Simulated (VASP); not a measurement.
The cell holds one AlN (wurtzite) (1 1 -2 0) slab, with vacuum along c, ions free to move until forces fall under 0.03 eV/Å, no reconstruction beyond this cell, dipole correction on. Ionisation potential and electron affinity count from the cell's own band edges, surface states included.

Consider the following.

```yaml
crystal:
  lattice:
    - [5.01179, 0.00000, 0.00000]
    - [0.00000, 5.42171, 0.00000]
    - [0.00000, 0.00000, 24.48823]
  atoms:
    - { symbol: Al, position: [0.01811, 0.88543, 0.65187] }
    - { symbol: Al, position: [0.51811, 0.61457, 0.65187] }
    - { symbol: Al, position: [0.99671, 0.41431, 0.59810] }
    - { symbol: Al, position: [0.49671, 0.08569, 0.59810] }
    - { symbol: Al, position: [0.99885, 0.91558, 0.53139] }
    - { symbol: Al, position: [0.49885, 0.58442, 0.53139] }
    - { symbol: Al, position: [0.99885, 0.41558, 0.46861] }
    - { symbol: Al, position: [0.49885, 0.08442, 0.46861] }
    - { symbol: Al, position: [0.99671, 0.91431, 0.40190] }
    - { symbol: Al, position: [0.49671, 0.58569, 0.40190] }
    - { symbol: Al, position: [0.01811, 0.38543, 0.34813] }
    - { symbol: Al, position: [0.51811, 0.11457, 0.34813] }
    - { symbol: N, position: [0.37288, 0.91754, 0.65962] }
    - { symbol: N, position: [0.87288, 0.58246, 0.65962] }
    - { symbol: N, position: [0.37830, 0.41673, 0.59627] }
    - { symbol: N, position: [0.87830, 0.08327, 0.59627] }
    - { symbol: N, position: [0.38115, 0.91866, 0.53227] }
    - { symbol: N, position: [0.88115, 0.58134, 0.53227] }
    - { symbol: N, position: [0.38115, 0.41866, 0.46773] }
    - { symbol: N, position: [0.88115, 0.08134, 0.46773] }
    - { symbol: N, position: [0.37830, 0.91673, 0.40373] }
    - { symbol: N, position: [0.87830, 0.58327, 0.40373] }
    - { symbol: N, position: [0.37288, 0.41754, 0.34038] }
    - { symbol: N, position: [0.87288, 0.08246, 0.34038] }
```

Calculation: PBE GGA, VASP's PBE PAW potentials (set 64) (plane waves; VASP). Settings: 450 eV cut-off, 4×4×1 Γ-centred mesh, Gaussian smearing of 0.050 eV, potentials Al N.

Slab and bulk use different k-meshes, so the surface energy is good to a few per cent at best.

The surface energy comes out as 2.23 J/m² and the ionisation potential comes out as 5.84 eV. The electron affinity comes out as 2.88 eV and the band gap (on the k-mesh) is 2.96 eV.

The cell is a thin slab with vacuum, built from AlN (wurtzite): (110) face.
